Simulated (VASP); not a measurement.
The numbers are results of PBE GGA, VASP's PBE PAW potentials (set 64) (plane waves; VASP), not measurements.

A VASP calculation is set up with these files.

POSCAR:
```
NbN
1
   -0.0000000000     2.2092268224     2.2092268224
    2.2092268224     0.0000000000     2.2092268224
    2.2092268224     2.2092268224    -0.0000000000
Nb N
1 1
Direct
  0.0000000000   0.0000000000   0.0000000000
  0.5000000000   0.5000000000   0.5000000000
```

INCAR:
```
# general
SYSTEM  = NbN
PREC    = Accurate
ENCUT   = 520
LREAL   = .FALSE.
LASPH   = .TRUE.

# electronic loop
EDIFF   = 1E-7
NELM    = 100
ALGO    = Normal
LMAXMIX = 4

# smearing
ISMEAR  = -5

# functional
GGA     = PE

# ions
ISIF    = 2

# output
LWAVE   = .FALSE.
LCHARG  = .TRUE.
LORBIT  = 11
NEDOS   = 601
```

**KPOINTS**
```
Automatic
0
G
 16 16 16
0 0 0
```

POTCAR, in this order: Nb_sv N (PBE.64 set). Program: vasp_std.

Output

### OUTCAR
```
 ion  position               nearest neighbor table
   1  0.000  0.000  0.000-   2 2.21   2 2.21   2 2.21   2 2.21   2 2.21   2 2.21
   2  0.500  0.500  0.500-   1 2.21   1 2.21   1 2.21   1 2.21   1 2.21   1 2.21
  LATTYP: Found a face centered cubic cell.
 ALAT       =     4.4184536448
 Subroutine PRICEL returns:
 Original cell was already a primitive cell.
 Subroutine GETGRP returns: Found 48 space group operations
The static configuration has the point symmetry O_h .
The dynamic configuration has the point symmetry O_h .
 Subroutine INISYM returns: Found 48 space group operations
 Subroutine IBZKPT returns following result:
 Found    145 irreducible k-points:

 Following reciprocal coordinates:
            Coordinates               Weight
  0.000000  0.000000  0.000000      1.000000
  0.062500  0.000000  0.000000      8.000000
  0.125000  0.000000  0.000000      8.000000
  0.187500  0.000000  0.000000      8.000000
  0.250000  0.000000  0.000000      8.000000
  0.312500  0.000000  0.000000      8.000000
  0.375000  0.000000  0.000000      8.000000
  0.437500  0.000000  0.000000      8.000000
  0.500000  0.000000  0.000000      4.000000
...
```

### OSZICAR
```
       N       E                     dE             d eps       ncg     rms          rms(c)
DAV:   1     0.171634003358E+03    0.17163E+03   -0.10554E+04  3778   0.146E+03
DAV:   2    -0.130202505559E+02   -0.18465E+03   -0.17882E+03  4365   0.504E+02
DAV:   3    -0.234077705781E+02   -0.10388E+02   -0.10085E+02  5325   0.100E+02
DAV:   4    -0.239814757572E+02   -0.57371E+00   -0.57246E+00  5661   0.238E+01
DAV:   5    -0.239996817987E+02   -0.18206E-01   -0.18154E-01  5569   0.337E+00    0.126E+01
DAV:   6    -0.207093070643E+02    0.32904E+01   -0.16107E+01  6050   0.384E+01    0.460E+00
DAV:   7    -0.205527121865E+02    0.15659E+00   -0.89443E-01  5567   0.104E+01    0.269E+00
DAV:   8    -0.205395675080E+02    0.13145E-01   -0.18096E-01  5138   0.471E+00    0.827E-01
DAV:   9    -0.205359514166E+02    0.36161E-02   -0.34677E-02  5298   0.194E+00    0.450E-01
DAV:  10    -0.205361025882E+02   -0.15117E-03   -0.20780E-03  5482   0.581E-01    0.162E-01
DAV:  11    -0.205360088317E+02    0.93756E-04   -0.71424E-04  4978   0.273E-01    0.387E-02
DAV:  12    -0.205360070442E+02    0.17875E-05   -0.42521E-05  5182   0.769E-02    0.835E-03
DAV:  13    -0.205360074738E+02   -0.42967E-06   -0.33062E-06  6138   0.246E-02    0.816E-03
DAV:  14    -0.205360080160E+02   -0.54220E-06   -0.33166E-07  4184   0.775E-03    0.801E-04
DAV:  15    -0.205360079215E+02    0.94566E-07   -0.29694E-08  2405   0.289E-03
   1 F= -.20536008E+02 E0= -.20536008E+02  d E =0.000000E+00
```

### OUTCAR
```
------------------------ aborting loop because EDIFF is reached ----------------------------------------
  FORCE on cell =-STRESS in cart. coord.  units (eV):
  Direction    XX          YY          ZZ          XY          YZ          ZX
  --------------------------------------------------------------------------------------
  Total        0.0030056      0.0030056      0.0030056      0.0000000      0.0000000      0.0000000
  in kB        0.2233017      0.2233017      0.2233017      0.0000000      0.0000000      0.0000000
  external PRESSURE =       0.2233017 kB  Pullay stress =       0.0000000 kB
  volume of cell :       21.57
      direct lattice vectors                 reciprocal lattice vectors
     0.000000000  2.209226822  2.209226822    -0.226323524  0.226323524  0.226323524
     2.209226822  0.000000000  2.209226822     0.226323524 -0.226323524  0.226323524
     2.209226822  2.209226822  0.000000000     0.226323524  0.226323524 -0.226323524
  FREE ENERGIE OF THE ION-ELECTRON SYSTEM (eV)
  ---------------------------------------------------
  free  energy   TOTEN  =       -20.5360079215 eV

  energy  without entropy=      -20.5360079215  energy(sigma->0) =      -20.53600792

 total charge

# of ion       s       p       d       tot
------------------------------------------
    1        2.148   6.051   2.423  10.621
    2        1.239   2.503   0.000   3.742
--------------------------------------------------
tot          3.386   8.554   2.423  14.363
```
(Selected blocks of OUTCAR.)

For a metal the tetrahedron method with Blöchl corrections gives inexact stress and forces.

The compound is NbN in the rock salt structure, the cubic δ form, which competes with hexagonal ones. It was relaxed first. VASP warned that the highest band is occupied, so more bands are needed.
